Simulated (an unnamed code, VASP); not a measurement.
TiSeS: VASP beside the unnamed code

```
Ti S Se
1.0
     3.42029    0.00000    0.00000
    -1.71014    2.96206    0.00000
     0.00000    0.00000   32.00000
Ti S Se
1 1 1
Cartesian
  0.0000 0.0000 16.0940
  0.0000 1.9747 17.4534
  1.7101 0.9874 14.4526
```

The cell was built by a generator and needn't be a form met in nature.

Alike in both runs: functional PBE; dispersion D3(BJ); k mesh 6 × 6 × 1; occupations gaussian, width 0.1 eV; no spin polarisation.

The unnamed code relaxed the structure, and its values are those at the end. VASP's run is a single point on that final structure, the one shown.

|  | VASP | unnamed code |
| --- | --- | --- |
| version | VASP 6.6.1 | unnamed code |
| potentials or method | VASP PAW PBE potentials, release 64 (Ti_sv, S, Se) | scalar-relativistic, plane waves, PAW |
| plane-wave cutoff (eV) | 520 | 420 |
| valence electrons in the cell | 24 | 34 |

```csv
,VASP,unnamed code,unnamed code less VASP
gap on the k mesh at the Fermi level (eV),none,none,-
rms of the force components (eV/Å),0.006,0.001,-0.0059
"work function, face that differs most (eV)",5.46,5.47,+0.014
```

A gap of «none» marks a metal or a gap that the smearing closes. The two sets of potentials don't hold the same shells in valence.
